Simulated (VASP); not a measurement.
# ScCd (F-43m) in VASP: further runs

Runs on ScCd. Level: r2SCAN. Tasks: relaxation of cell and atoms.

All numbers are computed with VASP 6.6.1; they aren't measurements. Logs are shortened: lines on timing, memory, paths and dates and some standing lists are left out, and cuts for length are marked.

## 1. The cell of the first run

It takes space group F-43m (No. 216, cubic). Conventional cell: a = 6.130 Å, b = 6.130 Å, c = 6.130 Å, α = 90.00°, β = 90.00°, γ = 90.00°. Sc (site symmetry -43m) has 4 Cd at 2.65 Å within 3.5 Å. Cd (site symmetry -43m) has 4 Sc at 2.65 Å within 3.5 Å.

## 2. Relaxation of cell and atoms, r2SCAN, target pressure 10 GPa, at which the enthalpy is minimised

POSCAR reads:

```
ScCd
1.0
    0.0000000000      3.0650000000      3.0650000000
    3.0650000000      0.0000000000      3.0650000000
    3.0650000000      3.0650000000      0.0000000000
Sc Cd
1 1
Direct
    0.0000000000      0.0000000000      0.0000000000
    0.2500000000      0.2500000000      0.2500000000
```

INCAR.step1 reads:

```
ALGO = Normal
EDIFF = 1E-5
EDIFFG = -0.005
ENCUT = 550
GGA = PE
GGA_COMPAT = False
IBRION = 2
ISIF = 3
ISMEAR = -1
LASPH = True
LCHARG = False
LREAL = False
LWAVE = True
NELM = 120
NELMIN = 4
NSW = 100
PREC = Accurate
SIGMA = 0.05
```

INCAR.step2 reads:

```
ALGO = Normal
EDIFF = 1E-7
EDIFFG = -0.01
ENCUT = 550
GGA_COMPAT = False
IBRION = 2
ISIF = 3
ISMEAR = -1
ISTART = 1
LASPH = True
LCHARG = False
LMIXTAU = True
LREAL = False
LWAVE = False
METAGGA = R2SCAN
NELM = 120
NELMIN = 4
NSW = 60
PREC = Accurate
PSTRESS = 100.0
SIGMA = 0.05
```

KPOINTS reads:

```
k-points
0
Gamma
  7 7 7
```

Potentials or basis: VASP PAW PBE potentials, release 64 (Sc_sv, Cd).

Launch:

```
cat potpaw_PBE.64/Sc_sv/POTCAR potpaw_PBE.64/Cd/POTCAR > POTCAR
cp INCAR.step1 INCAR
mpirun -np 1 vasp_std > vasp.out
cp INCAR.step2 INCAR
mpirun -np 1 vasp_std > vasp.out
```

OUTCAR:

```text
EDIFF = 1E-7
   EDIFFG = -0.01
   ENCUT = 550
   IBRION = 2
   ISIF = 3
   ISMEAR = -1
   ISTART = 1
   LASPH = True
   LREAL = False
   METAGGA = R2SCAN
   NELM = 120
   NELMIN = 4
   NSW = 60
   PREC = Accurate
   PSTRESS = 100.0

 ion  position               nearest neighbor table
   1  0.000  0.000  0.000-   2 2.65   2 2.65   2 2.65   2 2.65
   2  0.250  0.250  0.250-   1 2.65   1 2.65   1 2.65   1 2.65

  LATTYP: Found a face centered cubic cell.
 ALAT       =     6.1300000000

  Lattice vectors:

 A1 = (   0.0000000000,   3.0650000000,   3.0650000000)
 A2 = (   3.0650000000,   0.0000000000,   3.0650000000)
 A3 = (   3.0650000000,   3.0650000000,   0.0000000000)

Analysis of symmetry for initial positions (statically):
=====================================================================
 Subroutine PRICEL returns:
 Original cell was already a primitive cell.

 Routine SETGRP: Setting up the symmetry group for a
 face centered cubic supercell.

 Subroutine GETGRP returns: Found 24 space group operations
 (whereof 24 operations were pure point group operations)
 out of a pool of 48 trial point group operations.

The static configuration has the point symmetry T_d .

Analysis of symmetry for dynamics (positions and initial velocities):
=====================================================================
 Subroutine PRICEL returns:
 Original cell was already a primitive cell.

 Routine SETGRP: Setting up the symmetry group for a
 face centered cubic supercell.

 Subroutine GETGRP returns: Found 24 space group operations
 (whereof 24 operations were pure point group operations)
 out of a pool of 48 trial point group operations.

The dynamic configuration has the point symmetry T_d .

 Subroutine INISYM returns: Found 24 space group operations
 (whereof 24 operations are pure point group operations),
 and found     1 'primitive' translations

----------------------------------------------------------------------------------------

                                     Primitive cell

  volume of cell :      57.5866

  direct lattice vectors                    reciprocal lattice vectors
     0.000000000  3.065000000  3.065000000    -0.163132137  0.163132137  0.163132137
     3.065000000  0.000000000  3.065000000     0.163132137 -0.163132137  0.163132137
     3.065000000  3.065000000  0.000000000     0.163132137  0.163132137 -0.163132137

  length of vectors
     4.334564569  4.334564569  4.334564569     0.282553150  0.282553150  0.282553150

  position of ions in fractional coordinates (direct lattice)
     0.000000000  0.000000000  0.000000000
     0.250000000  0.250000000  0.250000000

  ion indices of the primitive-cell ions
   primitive index   ion index
                 1           1
                 2           2

----------------------------------------------------------------------------------------

 KPOINTS: k-points

Automatic generation of k-mesh.
 Grid dimensions read from file:
 generate k-points for:    7    7    7

 Generating k-lattice:

  Cartesian coordinates                     Fractional coordinates (reciprocal lattice)
    -0.023304591  0.023304591  0.023304591     0.142857143  0.000000000  0.000000000
     0.023304591 -0.023304591  0.023304591     0.000000000  0.142857143  0.000000000
     0.023304591  0.023304591 -0.023304591     0.000000000  0.000000000  0.142857143

  Length of vectors
     0.040364736  0.040364736  0.040364736

  Shift w.r.t. Gamma in fractional coordinates (k-lattice)
     0.000000000  0.000000000  0.000000000

 Subroutine IBZKPT returns following result:
 ===========================================

 Found     20 irreducible k-points:

 Following reciprocal coordinates:
            Coordinates               Weight
  0.000000  0.000000  0.000000      1.000000
  0.142857  0.000000  0.000000      8.000000
  0.285714  0.000000  0.000000      8.000000
  0.428571  0.000000  0.000000      8.000000
  0.142857  0.142857  0.000000      6.000000
  0.285714  0.142857  0.000000     24.000000
[... 12 lines left out ...]
 -0.428571  0.428571  0.142857     24.000000
 -0.285714  0.428571  0.142857     24.000000
   k-points           NKPTS =     20   k-points in BZ     NKDIM =     20   number of bands    NBANDS=     15
   number of dos      NEDOS =    301   number of ions     NIONS =      2
   total plane-waves  NPLWV =  46656
   dimension x,y,z NGX =    36 NGY =   36 NGZ =   36
   dimension x,y,z NGXF=    72 NGYF=   72 NGZF=   72
   ions per type =               1   1
   NGX,Y,Z   is equivalent  to a cutoff of  13.81, 13.81, 13.81 a.u.
   NGXF,Y,Z  is equivalent  to a cutoff of  27.61, 27.61, 27.61 a.u.
 SYSTEM =  unknown system
   PREC   = accura    normal or accurate (medium, high low for compatibility)
   ISTART =      1    job   : 0-new  1-cont  2-samecut
   ICHARG =      0    charge: 1-file 2-atom 10-const
   ISPIN  =      1    spin polarized calculation?
   LNONCOLLINEAR =      F non collinear calculations
[... 59 lines left out ...]
 fundamental gap:      0.0244025691
 Fermi energy:         2.1143582329

 k-point     1 :       0.0000    0.0000    0.0000
  band No.  band energies     occupation
      1     -50.3753      2.00000
      2     -28.0646      2.00000
      3     -28.0646      2.00000
      4     -28.0646      2.00000
      5      -7.7768      2.00000
      6      -7.7768      2.00000
      7      -7.7768      2.00000
      8      -7.7219      2.00000
      9      -7.7219      2.00000
     10      -4.5624      2.00000
     11       2.1162      0.98173
     12       2.1162      0.98172
     13       2.1162      0.98172
     14       3.7738      0.00000
     15       3.7738      0.00000

 k-point     2 :       0.1429    0.0000    0.0000
  band No.  band energies     occupation
      1     -50.3751      2.00000
      2     -28.0679      2.00000
      3     -28.0649      2.00000
      4     -28.0649      2.00000
      5      -7.7859      2.00000
      6      -7.7823      2.00000
      7      -7.7823      2.00000
      8      -7.7109      2.00000
      9      -7.7109      2.00000
     10      -4.2934      2.00000
     11       1.8098      1.99549
     12       2.1982      0.31477
     13       2.1982      0.31477
     14       3.7213      0.00000
     15       3.7213      0.00000
[... 373 lines left out ...]
 VOLUME and BASIS-vectors are now :
 -----------------------------------------------------------------------------
  energy-cutoff  :      550.00
  volume of cell :       52.94
      direct lattice vectors                 reciprocal lattice vectors
    -0.000000000  2.980222265  2.980222265    -0.167772721  0.167772721  0.167772721
     2.980222265  0.000000000  2.980222265     0.167772721 -0.167772721  0.167772721
     2.980222265  2.980222265  0.000000000     0.167772721  0.167772721 -0.167772721

 POSITION                                       TOTAL-FORCE (eV/Angst)
 -----------------------------------------------------------------------------------
      2.98022      5.96044      2.98022        -0.000000     -0.000000     -0.000000
      1.49011      1.49011      1.49011         0.000000      0.000000      0.000000
 -----------------------------------------------------------------------------------
    total drift:                               -0.000000     -0.000000     -0.000000

  FREE ENERGIE OF THE ION-ELECTRON SYSTEM (eV)
  ---------------------------------------------------
  free  energy   TOTEN  =       -29.2771694995 eV

  energy  without entropy=      -29.2495886836  energy(sigma->0) =      -29.26337909

  enthalpy is  TOTEN    =       -25.9729767186 eV   P V=        3.3041927809

--------------------------------------- Ionic step        3  -------------------------------------------

 number of electron      23.0000003 magnetization

 Free energy of the ion-electron system (eV)
  ---------------------------------------------------
  ext. energy  EPLUGINS =         0.00000000
  ---------------------------------------------------
  free energy    TOTEN  =       -29.40483912 eV

  energy without entropy =      -29.37662214  energy(sigma->0) =      -29.39073063

 E-fermi :   2.3868     XC(G=0): -10.1267

 val. band max:        2.3600595145   @ k =   0.4286   0.2857   0.1429
 cond. band min:       2.3902222257   @ k =   0.0000   0.0000   0.0000
 fundamental gap:      0.0301627113
 Fermi energy:         2.3868219972

 k-point     1 :       0.0000    0.0000    0.0000
  band No.  band energies     occupation
      1     -49.9955      2.00000
      2     -27.6998      2.00000
      3     -27.6998      2.00000
      4     -27.6998      2.00000
      5      -7.6334      2.00000
      6      -7.6334      2.00000
      7      -7.6334      2.00000
      8      -7.5884      2.00000
      9      -7.5884      2.00000
     10      -4.4698      2.00000
     11       2.3902      0.96601
     12       2.3902      0.96599
     13       2.3902      0.96597
     14       4.1449      0.00000
     15       4.1449      0.00000

 k-point     2 :       0.1429    0.0000    0.0000
  band No.  band energies     occupation
      1     -49.9952      2.00000
      2     -27.7038      2.00000
      3     -27.7000      2.00000
      4     -27.7000      2.00000
      5      -7.6444      2.00000
      6      -7.6435      2.00000
      7      -7.6435      2.00000
      8      -7.5725      2.00000
      9      -7.5725      2.00000
     10      -4.1873      2.00000
     11       2.0674      1.99665
     12       2.4777      0.27940
     13       2.4777      0.27938
     14       4.0869      0.00000
     15       4.0869      0.00000
[... 335 lines left out ...]
 VOLUME and BASIS-vectors are now :
 -----------------------------------------------------------------------------
  energy-cutoff  :      550.00
  volume of cell :       54.76
      direct lattice vectors                 reciprocal lattice vectors
    -0.000000000  3.014060491  3.014060491    -0.165889172  0.165889172  0.165889172
     3.014060491  0.000000000  3.014060491     0.165889172 -0.165889172  0.165889172
     3.014060491  3.014060491  0.000000000     0.165889172  0.165889172 -0.165889172

 POSITION                                       TOTAL-FORCE (eV/Angst)
 -----------------------------------------------------------------------------------
      0.00000      0.00000      0.00000        -0.000000     -0.000000     -0.000000
      1.50703      1.50703      1.50703         0.000000      0.000000      0.000000
 -----------------------------------------------------------------------------------
    total drift:                               -0.000000     -0.000000     -0.000000

  FREE ENERGIE OF THE ION-ELECTRON SYSTEM (eV)
  ---------------------------------------------------
  free  energy   TOTEN  =       -29.4048391172 eV

  energy  without entropy=      -29.3766221449  energy(sigma->0) =      -29.39073063

  enthalpy is  TOTEN    =       -25.9868135605 eV   P V=        3.4180255567

 reached required accuracy - stopping structural energy minimisation
```

It took 4.2 min on 1 thread of Intel Xeon 6975P-C (Granite Rapids), shared host; peak memory 0.24 GiB.

What came out:

```
Free energy                                                : -29.4048 eV
Relaxed volume                                             : 27.38 Å³/atom
Relaxed cell                                               : a = 4.263 Å, b = 4.263 Å, c = 4.263 Å, α = 60.00°, β = 60.00°, γ = 60.00°
Space group after relaxing (to 0.1 Å)                      : F-43m (No. 216)
Energy change on relaxing (the run minimises the enthalpy) : +73.5 meV/atom
Ionic steps                                                : 3
Pressure after relaxing                                    : 10.0 GPa
Band gap on the k mesh                                     : zero (an odd number of electrons rules out a gap without spin polarisation)
```

Step by step:
```csv
step,energy change (eV),largest force (eV/Å),pressure (GPa),volume (Å³)
1,0.0000,0.0000,6.81,57.59
2,0.2746,0.0000,12.51,52.94
3,0.1469,0.0000,10.00,54.76
```

Final structure:
```
Sc Cd
1.0
     0.00000    3.01406    3.01406
     3.01406    0.00000    3.01406
     3.01406    3.01406    0.00000
Sc Cd
1 1
Direct
  0.00000 0.00000 0.00000
  0.25000 0.25000 0.25000
```

Levels at points of the mesh, in eV from the Fermi level:
```csv
k point,band 8,band 9,band 10,band 11,band 12,band 13,band 14,band 15
"(0.00, 0.00, 0.00)",-9.98,-9.98,-6.86,0.00,0.00,0.00,1.76,1.76
```

Caveat: the cell is relaxed towards a set pressure, so the run minimises the enthalpy, not the energy; the PAW data sets were made with another functional, which shifts forces and pressure a little.

## 3. Relaxation of cell and atoms, r2SCAN, target pressure 20 GPa, at which the enthalpy is minimised

POSCAR is that of step 2.

INCAR.step1 reads:

```
PREC = Accurate
ENCUT = 550
ISMEAR = -1
SIGMA = 0.05
LREAL = F
LASPH = T
NELM = 120
GGA = PE
ALGO = Normal
EDIFF = 1E-5
LWAVE = T
LCHARG = F
GGA_COMPAT = F
IBRION = 2
ISIF = 3
EDIFFG = -0.005
NELMIN = 4
NSW = 100
```

INCAR.step2 reads:

```
PREC = Accurate
ENCUT = 550
EDIFF = 1E-7
ISMEAR = -1
SIGMA = 0.05
LREAL = F
LASPH = T
NELM = 120
ALGO = Normal
ISIF = 3
LWAVE = F
LCHARG = F
METAGGA = R2SCAN
LMIXTAU = T
IBRION = 2
NSW = 60
EDIFFG = -0.01
PSTRESS = 200.0
ISTART = 1
GGA_COMPAT = F
NELMIN = 4
```

KPOINTS reads:

```
Automatic mesh
0
Gamma
  7 7 7
```

Potentials or basis: VASP PAW PBE potentials, release 64 (Sc_sv, Cd).

Launch:

```
cat potpaw_PBE.64/Sc_sv/POTCAR potpaw_PBE.64/Cd/POTCAR > POTCAR
cp INCAR.step1 INCAR
mpirun -np 1 vasp_std > vasp.out
cp INCAR.step2 INCAR
mpirun -np 1 vasp_std > vasp.out
```

Wall time 7.7 min (1 thread of Intel Xeon 6975P-C (Granite Rapids), shared host); peak memory 0.24 GiB.

It converged, with:

```
Free energy                                                : -28.8609 eV
Relaxed volume                                             : 24.39 Å³/atom
Relaxed cell                                               : a = 4.101 Å, b = 4.101 Å, c = 4.101 Å, α = 60.00°, β = 60.00°, γ = 60.00°
Space group after relaxing (to 0.1 Å)                      : F-43m (No. 216)
Energy change on relaxing (the run minimises the enthalpy) : +345.4 meV/atom
Ionic steps                                                : 7
Pressure after relaxing                                    : 20.0 GPa
Band gap on the k mesh                                     : zero (an odd number of electrons rules out a gap without spin polarisation)
```

The path:
| step | energy change (eV) | largest force (eV/Å) | pressure (GPa) | volume (Å³) |
| --- | --- | --- | --- | --- |
| 1 | 0.0000 | 0.0000 | 6.81 | 57.59 |
| 2 | 2.4855 | 0.0000 | 49.77 | 40.00 |
| 3 | 0.6462 | 0.0000 | 19.22 | 49.14 |
| 4 | 0.6833 | 0.0000 | 19.88 | 48.84 |
| 5 | 0.7039 | 0.0000 | 20.24 | 48.67 |
| 6 | 0.6757 | 0.0000 | 19.75 | 48.90 |
| 7 | 0.6909 | 0.0000 | 20.01 | 48.78 |

Final structure:
```
Sc Cd
1.0
     0.00000    2.89995    2.89995
     2.89995    0.00000    2.89995
     2.89995    2.89995    0.00000
Sc Cd
1 1
Cartesian
  0.0000 0.0000 0.0000
  1.4500 1.4500 1.4500
```

Levels at points of the mesh, in eV from the Fermi level:
```csv
k point,band 8,band 9,band 10,band 11,band 12,band 13,band 14,band 15
"(0.00, 0.00, 0.00)",-10.33,-10.33,-7.27,0.01,0.01,0.01,2.00,2.00
```

Caveat: the cell is relaxed towards a set pressure, so the run minimises the enthalpy, not the energy; the volume moved by over 15 % at a fixed basis, so the end points are rough; the PAW data sets were made with another functional, which shifts forces and pressure a little.

## 4. Relaxation of cell and atoms, r2SCAN, target pressure 30 GPa, at which the enthalpy is minimised

POSCAR is that of step 3.

INCAR.step1 reads:

```
SYSTEM = ScCd
PREC     = Accurate       ! precision mode
ENCUT    = 550            ! plane-wave cutoff, eV
ISMEAR   = -1             ! smearing method
SIGMA    = 0.05           ! smearing width, eV
LREAL    = .False.        ! projectors in reciprocal space
LASPH    = .True.         ! aspherical terms in the spheres
NELM     = 120            ! most SCF steps
GGA      = PE             ! functional
ALGO     = Normal         ! electronic algorithm
EDIFF    = 1E-5           ! SCF threshold, eV
LWAVE    = .True.         ! write WAVECAR
LCHARG   = .False.        ! write CHGCAR
GGA_COMPAT= .False.      
IBRION   = 2              ! ionic algorithm
ISIF     = 3              ! what is computed and relaxed
EDIFFG   = -0.005         ! ionic threshold
NELMIN   = 4            
NSW      = 100            ! ionic steps
```

INCAR.step2 reads:

```
SYSTEM = ScCd
PREC     = Accurate       ! precision mode
ENCUT    = 550            ! plane-wave cutoff, eV
EDIFF    = 1E-7           ! SCF threshold, eV
ISMEAR   = -1             ! smearing method
SIGMA    = 0.05           ! smearing width, eV
LREAL    = .False.        ! projectors in reciprocal space
LASPH    = .True.         ! aspherical terms in the spheres
NELM     = 120            ! most SCF steps
ALGO     = Normal         ! electronic algorithm
ISIF     = 3              ! what is computed and relaxed
LWAVE    = .False.        ! write WAVECAR
LCHARG   = .False.        ! write CHGCAR
METAGGA  = R2SCAN         ! meta-GGA
LMIXTAU  = .True.       
IBRION   = 2              ! ionic algorithm
NSW      = 60             ! ionic steps
EDIFFG   = -0.01          ! ionic threshold
PSTRESS  = 300.0        
ISTART   = 1            
GGA_COMPAT= .False.      
NELMIN   = 4
```

KPOINTS reads:

```
regular mesh
0
Gamma
  7 7 7
  0 0 0
```

Launch:

```
cat potpaw_PBE.64/Sc_sv/POTCAR potpaw_PBE.64/Cd/POTCAR > POTCAR
cp INCAR.step1 INCAR
mpirun -np 1 vasp_std > vasp.out
cp INCAR.step2 INCAR
mpirun -np 1 vasp_std > vasp.out
```

It took 6.2 min on 1 thread of Intel Xeon 6975P-C (Granite Rapids), shared host; peak memory 0.24 GiB.

The run converged. Its results:

```yaml
Free_energy: -28.2681 eV
Relaxed_volume: 22.47 Å³/atom
Relaxed_cell: a = 3.990 Å, b = 3.990 Å, c = 3.990 Å, α = 60.00°, β = 60.00°, γ = 60.00°
Space_group_after_relaxing_to_0.1_Å: F-43m (No. 216)
Energy_change_on_relaxing_the_run_minimises_the_enthalpy: +641.8 meV/atom
Ionic_steps: 5
Pressure_after_relaxing: 30.0 GPa
Band_gap_on_the_k_mesh: zero (an odd number of electrons rules out a gap without spin polarisation)
```

Step by step:
```csv
step,energy change (eV),largest force (eV/Å),pressure (GPa),volume (Å³)
1,0.0000,0.0000,6.81,57.59
2,8.5806,0.0000,155.64,29.37
3,1.0375,0.0000,25.91,46.34
4,1.1994,0.0000,28.61,45.39
5,1.2836,0.0000,30.01,44.93
```

Final structure:
```yaml
crystal:
  lattice:
    - [0.00000, 2.82167, 2.82167]
    - [2.82167, 0.00000, 2.82167]
    - [2.82167, 2.82167, 0.00000]
  atoms:
    - { symbol: Sc, position: [0.00000, 0.00000, 0.00000] }
    - { symbol: Cd, position: [0.25000, 0.25000, 0.25000] }
```

Levels at points of the mesh, in eV from the Fermi level:
| k point | band 9 | band 10 | band 11 | band 12 | band 13 | band 14 |
| --- | --- | --- | --- | --- | --- | --- |
| (0.00, 0.00, 0.00) | -10.56 | -7.57 | 0.01 | 0.01 | 0.01 | 2.19 |

Caveat: the cell is relaxed towards a set pressure, so the run minimises the enthalpy, not the energy; the volume moved by over 15 % at a fixed basis, so the end points are rough; the PAW data sets were made with another functional, which shifts forces and pressure a little.

## 5. Summary

| cell | gap on the mesh (eV) | pressure (GPa) |
| --- | --- | --- |
| relaxed to 10 GPa | none | 10.0 |
| relaxed to 20 GPa | none | 20.0 |
| relaxed to 30 GPa | none | 30.0 |

Alike in all rows: task relaxation of cell and atoms; level r2SCAN; potentials or basis VASP PAW PBE potentials, release 64 (Sc_sv, Cd); no spin polarisation; k mesh 7 × 7 × 7; cutoff (eV) 550; smearing fermi-dirac 0.05 eV.

Caveats: the cell is relaxed towards a set pressure, so the run minimises the enthalpy, not the energy; the PAW data sets were made with another functional, which shifts forces and pressure a little; the volume moved by over 15 % at a fixed basis, so the end points are rough (at least some runs).

Absolute energies hang on the potentials; compare differences alone.

The gap in the log of VASP goes by the Fermi energy; the results here count the filled bands.